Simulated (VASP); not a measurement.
OSZICAR of a VASP run on Ge43H16N:

OSZICAR:
```
       N       E                     dE             d eps       ncg     rms          rms(c)
DAV:   1    -0.247892832554E+03   -0.24789E+03   -0.51113E-05  2712   0.179E-02    0.533E-03
DAV:   2    -0.247892829758E+03    0.27963E-05   -0.16221E-05  3136   0.222E-02    0.369E-03
DAV:   3    -0.247892827662E+03    0.20962E-05   -0.52182E-06  2872   0.141E-02    0.198E-03
DAV:   4    -0.247892827080E+03    0.58178E-06   -0.52013E-06  2592   0.489E-03
   1 F= -.24789283E+03 E0= -.24788612E+03  d E =-.134231E-01  mag=     1.0000
```

### Question
Which electronic solver shows in the log?

### Answer
It is blocked Davidson (ALGO = Normal, or the opening steps of other solvers). The INCAR had ALGO = Normal.

### Question
How was spin treated?

### Answer
Collinear spin (ISPIN = 2): the summary line carries one mag value, 1.00 μB in the cell.

### Question
Can the final energy be trusted as converged?

### Answer
Self-consistency was reached. It stopped with EDIFF = 1E-6, NELM = 100 (PBE GGA, plane waves, VASP's PBE PAW potentials (set 64)). This is a single-point run: the atoms were not moved, and forces of up to 0.23 eV/Å remain, so the energy is not that of a relaxed structure.

The cell is a thin slab with vacuum, built from Ge (diamond). The total moment is imposed (NUPDOWN), so this need not be the lowest spin state.
